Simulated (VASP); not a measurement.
Input of a VASP 6.6.1 run:

The input INCAR:

```
SYSTEM = TiRhC
PREC     = Accurate       ! precision mode
ENCUT    = 520            ! plane-wave cutoff, eV
EDIFF    = 1E-6           ! SCF threshold, eV
ISMEAR   = 0              ! smearing method
SIGMA    = 0.1            ! smearing width, eV
LREAL    = .False.        ! projectors in reciprocal space
LASPH    = .True.         ! aspherical terms in the spheres
NELM     = 100            ! most SCF steps
ALGO     = Normal         ! electronic algorithm
ISIF     = 2              ! what is computed and relaxed
LWAVE    = .False.        ! write WAVECAR
LCHARG   = .False.        ! write CHGCAR
GGA      = PE             ! functional
NBANDS   = 22             ! bands
```

File KPOINTS:

```
regular mesh
0
Gamma
  6 6 6
  0 0 0
```

File POSCAR:

```
TiRhC
1.0
    3.2983821500      0.0000000000      0.0000000000
    0.0000000000      3.2983821500      0.0000000000
    0.0000000000      0.0000000000      3.4444775300
Ti Rh C
1 1 1
Direct
    0.5000000000      0.5000000000      0.0000000000
    0.0000000000      0.0000000000      0.0000000000
    0.5000000000      0.5000000000      0.5000000000
```

Potentials or basis: VASP PAW PBE potentials, release 64 (Ti_sv, Rh_pv, C).

The run is started by

```bash
$ cat potpaw_PBE.64/Ti_sv/POTCAR potpaw_PBE.64/Rh_pv/POTCAR potpaw_PBE.64/C/POTCAR > POTCAR
$ mpirun -np 1 vasp_std > vasp.out
```

Predict the band gap on the k mesh.

none (metal or under the smearing width).

Predict the pressure.

55.6 GPa.

Stress tensor (GPa, compression positive):
```
40.86  0.00  0.00
 0.00 40.86  0.00
 0.00  0.00 85.04
```

Caveat: the pressure on the cell as given is tens of GPa.

Time and hardware: the PBE single point behind this (3 atoms in its input) took 16 s on one MPI rank of Intel Xeon 6975P-C (Granite Rapids). The host was shared, so the time is rough.
